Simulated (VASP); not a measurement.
```yaml
crystal:
  lattice:
    - [0.00000, 2.83120, 2.87431]
    - [2.87431, 0.00000, 2.87431]
    - [2.87431, 2.83120, 0.00000]
  atoms:
    - { symbol: Ge, position: [0.00000, 0.00000, 0.00000] }
    - { symbol: Ge, position: [0.25000, 0.25000, 0.25000] }
```

All values below come from PBE GGA, VASP's PBE PAW potentials (set 64) (plane waves; VASP 6.6.1). Run with 480 eV cut-off, 10×10×10 Γ-centred mesh, first-order Methfessel-Paxton smearing of 0.10 eV, potentials Ge_d.

Task: Estimate the energy per atom (σ→0), pressure, band gap (on the k-mesh) with the smallest direct gap where there is one.

Result: 
```yaml
band gap (on the k-mesh): 0.11 eV
smallest direct gap (on the k-mesh): 0.11 eV
energy per atom (σ→0): -4.514 eV/atom
pressure: 1.16 GPa
```

Only differences to runs with the same potentials and settings are physical.

The compound is Ge in the diamond structure. This cell was strained or had an atom moved on purpose.
